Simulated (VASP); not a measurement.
A run of VASP 6.6.1:

The input INCAR:

```
PREC = Accurate
ENCUT = 600
EDIFF = 1E-6
ISMEAR = 0
SIGMA = 0.05
LREAL = False
LASPH = True
NELM = 60
ALGO = Fast
ISIF = 3
LWAVE = False
LCHARG = False
GGA = PE
IBRION = 2
NSW = 60
EDIFFG = -0.02
```

File KPOINTS:

```
regular mesh
0
Gamma
  8 8 8
```

Contents of POSCAR:

```
KH
1.0
   -2.4545500000      2.4545500000      2.2201800000
    2.4545500000     -2.4545500000      2.2201800000
    2.4545500000      2.4545500000     -2.2201800000
K H
1 1
Direct
    0.0000000000      0.0000000000      0.0000000000
    0.2500000000      0.7500000000      0.5000000000
```

Potentials or basis: VASP PAW PBE potentials, release 64 (K_sv, H).

Run with:

```sh
$ cat potpaw_PBE.64/K_sv/POTCAR potpaw_PBE.64/H/POTCAR > POTCAR
$ mpirun -np 1 vasp_std > vasp.out
```

Hardware: 1 thread of Intel(R) Xeon(R) 6975P-C (Granite Rapids), on a shared host.

Question: Estimate the wall time of this run.

Answer: Wall time 20 s on 1 thread of Intel(R) Xeon(R) 6975P-C (Granite Rapids), with other jobs on the host, peak memory 0.22 GiB. Counts: scf iterations 18, k points 59, ion steps 1.
